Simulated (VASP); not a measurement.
Input for VASP

POSCAR:
```
BeTe
1
    0.0000000000     2.8346755887     2.8346755887
    2.8346755887     0.0000000000     2.8346755887
    2.8346755887     2.8346755887     0.0000000000
Be Te
1 1
Direct
  1.0000000000   0.0000000000   0.0000000000
  0.7500000000   0.7500000000   0.7500000000
```

### INCAR
```
SYSTEM = BeTe
PREC = Accurate
ENCUT = 400
EDIFF = 1E-6
NELM = 100
ALGO = Normal
LREAL = .FALSE.
LASPH = .TRUE.
ISMEAR = 0
SIGMA = 0.05
GGA = PE
LMAXMIX = 4
LWAVE = .TRUE.
LCHARG = .FALSE.
LSORBIT = .TRUE.
MAGMOM = 0 0 0 0 0 0
GGA_COMPAT = .FALSE.
```

**KPOINTS**
```
K-points
0
gamma
  6 6 6
0 0 0
```

POTCAR, in this order: Be Te (PBE.64 set). Program: vasp_ncl.

**Question.** Write an equivalent input for Quantum ESPRESSO's pw.x.

**Answer.** One equivalent input (not run):
```
&CONTROL
  calculation = 'scf'
  pseudo_dir = './pseudo'
  outdir = './out'
  tprnfor = .true.
  tstress = .true.
/
&SYSTEM
  ibrav = 0
  nat = 2
  ntyp = 2
  ecutwfc = 88
  occupations = 'smearing'
  smearing = 'gaussian'
  degauss = 0.003675
  input_dft = 'pbe'
  noncolin = .true.
  lspinorb = .true.
/
&ELECTRONS
  conv_thr = 7.3e-08
  electron_maxstep = 100
/
ATOMIC_SPECIES
  Be 9.012 Be.upf
  Te 127.600 Te.upf
CELL_PARAMETERS angstrom
     0.0000000    2.8346756    2.8346756
     2.8346756    0.0000000    2.8346756
     2.8346756    2.8346756    0.0000000
ATOMIC_POSITIONS crystal
  Be   1.0000000  0.0000000  0.0000000
  Te   0.7500000  0.7500000  0.7500000
K_POINTS automatic
  6 6 6 0 0 0
```
Limits of the translation: the potentials are each code's own (VASP's PAW set, PseudoDojo norm-conserving files, fully relativistic, in pw.x), so ENCUT and ecutwfc are chosen apart and not converted; conv_thr bounds pw.x's estimated SCF error, while EDIFF bounds the energy change between steps.

The structure comes from a computed database's BeTe entry (F-43m); how it stands against other phases isn't given here. It was relaxed first.
